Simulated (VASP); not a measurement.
Crystal: BPt.

```
B Pt
1.0
    -1.61132    1.61132    2.25163
     1.61132   -1.61132    2.25163
     1.61132    1.61132   -2.25163
B Pt
1 1
Cartesian
  -0.0256 0.0070 2.2544
  -0.0024 -0.0114 0.0213
```

The cell was built by a generator and needn't be a form met in nature.

The cell isn't the ideal one: atoms moved at random, drawn with an rms of 0.02 Å.

```yaml
Program: VASP 6.6.1
Task: relaxation of the atoms
Functional: r2SCAN
Potentials_or_basis: VASP PAW PBE potentials, release 64 (B, Pt)
Cutoff: 520 eV
k_mesh: 9 × 9 × 9
Occupations: gaussian, width 0.05 eV
Spin: no spin polarisation
```

At the start: pressure -2.7 GPa; volume 11.69 Å³/atom.

Question: Where does the relaxation end?

Answer: Over 40 steps the energy falls by 44.2 meV/atom; space group Cm (No. 8, to 0.05 Å).

The path:
| step | energy change (eV) | largest force (eV/Å) | pressure (GPa) |
| --- | --- | --- | --- |
| 1 | 0.0000 | 0.1667 | -2.69 |
| 2 | -0.0033 | 0.2352 | -2.56 |
| 3 | -0.0177 | 0.3468 | -1.88 |
| 4 | -0.0527 | 0.3198 | 0.41 |
| 5 | -0.0024 | 1.3973 | 10.18 |
| 6 | -0.0627 | 0.2398 | 1.66 |
| 7 | -0.0567 | 0.5055 | 6.05 |
| 8 | -0.0681 | 0.0784 | 2.89 |
| 9 | -0.0685 | 0.0417 | 3.48 |
| 10 | -0.0685 | 0.0280 | 3.25 |
| 11 | -0.0687 | 0.0244 | 3.35 |
| 12 | -0.0688 | 0.0321 | 3.52 |
| 13 | -0.0690 | 0.0254 | 3.76 |
| 14 | -0.0690 | 0.0350 | 3.87 |
| 15 | -0.0691 | 0.0406 | 3.92 |
| 16 | -0.0695 | 0.0626 | 4.09 |
| 17 | -0.0712 | 0.1112 | 4.49 |
| 18 | -0.0762 | 0.1722 | 5.65 |
| 19 | -0.0710 | 0.4528 | 9.76 |
| 20 | -0.0780 | 0.2228 | 6.31 |
| 21 | -0.0785 | 0.3056 | 7.86 |
| 22 | -0.0790 | 0.2658 | 7.02 |
| 23 | -0.0790 | 0.2770 | 7.28 |
| 24 | -0.0790 | 0.2721 | 7.17 |
| 25 | -0.0811 | 0.2371 | 6.82 |
| 26 | -0.0854 | 0.1156 | 5.87 |
| 27 | -0.0858 | 0.1118 | 4.28 |
| 28 | -0.0867 | 0.0630 | 4.90 |
| 29 | -0.0867 | 0.0624 | 4.95 |
| 30 | -0.0869 | 0.0471 | 5.06 |
| 31 | -0.0872 | 0.0247 | 5.41 |
| 32 | -0.0872 | 0.0269 | 5.49 |
| 33 | -0.0873 | 0.0255 | 5.47 |
| 34 | -0.0876 | 0.0258 | 5.43 |
| 35 | -0.0881 | 0.0283 | 5.36 |
| 36 | -0.0882 | 0.0631 | 5.33 |
| 37 | -0.0883 | 0.0399 | 5.31 |
| 38 | -0.0884 | 0.0241 | 5.12 |
| 39 | -0.0885 | 0.0051 | 4.88 |
| 40 | -0.0885 | 0.0039 | 4.86 |

Final structure:
```cif
data_structure
_symmetry_space_group_name_H-M 'P 1'
_symmetry_Int_Tables_number 1
_cell_length_a 3.2035
_cell_length_b 3.2035
_cell_length_c 3.2035
_cell_angle_alpha 119.605
_cell_angle_beta 119.605
_cell_angle_gamma 90.686
_cell_volume 23.38
loop_
_atom_site_label
_atom_site_type_symbol
_atom_site_fract_x
_atom_site_fract_y
_atom_site_fract_z
_atom_site_occupancy
B1 B 0.49664 0.44428 0.94649 1
Pt1 Pt 0.00734 0.05238 0.04344 1
```

Caveat: the PAW data sets were made with another functional, which shifts forces and pressure a little.

The r2SCAN relaxation behind this (2 atoms in its input) took 66 min (wall time) on one MPI rank of Intel Xeon Platinum 8488C (Sapphire Rapids). The host was shared, so the time is rough.
